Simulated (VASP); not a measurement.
VASP runs on HfGe$_{2}$ (space group I4/mcm) share one base input (PBE GGA, plane waves, VASP's PBE PAW potentials (set 64)) and change the settings named in each case.

KPOINTS:
```
Automatic mesh
0
Gamma
  3 3 3
0 0 0
```

INCAR:
```
SYSTEM = HfGe2
PREC = Accurate; ENCUT = 300; LREAL = .FALSE.
LASPH = .TRUE.
EDIFF = 1E-6; NELM = 100; ALGO = Normal
LMAXMIX = 6
ISMEAR = -1; SIGMA = 0.1
GGA = PE
ISIF = 2
LWAVE = .FALSE.; LCHARG = .FALSE.
```

File POSCAR:
```
HfGe2
6.2191760
 -0.6145921903   0.6145921903   0.4945227471
  0.6145921903  -0.6145921903   0.4945227471
  0.6145921903   0.6145921903  -0.4945227471
Ge Hf
4 2
Cartesian
  0.8088033225   0.1942111321   0.0000000000
  0.1942111321   0.4203810582   0.0000000000
  0.4203810582   0.1942111321   0.4945227471
 -0.1942111321   0.4203810582   0.4945227471
  0.0000000000  -0.0000000000   0.7417841206
  0.0000000000   0.0000000000   0.2472613735
```

POTCAR, in this order: Ge_d Hf_pv (PBE.64 set). Program: vasp_std.

| change | E(σ→0) (eV/atom) | pressure (GPa) | −TS (eV) |
|---|---|---|---|
| base run | -5.7054 | -15.48 | -0.1829 |
| GGA = PS | -6.0510 | [?] | -0.1846 |
| GGA_COMPAT = .FALSE., LNONCOLLINEAR = .TRUE., LSORBIT = .TRUE., MAGMOM = 0.0 0.0 0.0 0.0 0.0 0.0 0.0 0.0 0.0 0.0 0.0 0.0 0.0 0.0 0.0 0.0 0.0 0.0, program vasp_ncl | -5.9394 | -15.50 | -0.1837 |
| KPOINTS 6×6×6 Γ-centred mesh | -5.7029 | -15.53 | -0.2008 |

Problem. Fill in the missing entry.

Solution. 
- GGA = PS, pressure (GPa): -17.48

Energies of different potentials or functionals have different zeros.  Unless said otherwise, spin-orbit coupling is left out, though it shifts the bands of the heavy elements here. At 300 eV the pressure can carry a Pulay error.

Left out are runs that ran out of time, are held back, or changed the cell or the kind of run, fixed moments of cells without a moment, rows past the twelfth, gaps on odd meshes, pressures of charged cells and columns that move by less than the noise.

The structure was generated: HfGe2 was put into an ordered model structure, which need not be its known phase. The cell was not relaxed at this level, and the large negative pressures show that it is stretched well past its equilibrium volume. −TS is not converged on the 3×3×3 mesh: the denser mesh moves it far more than the functional does.
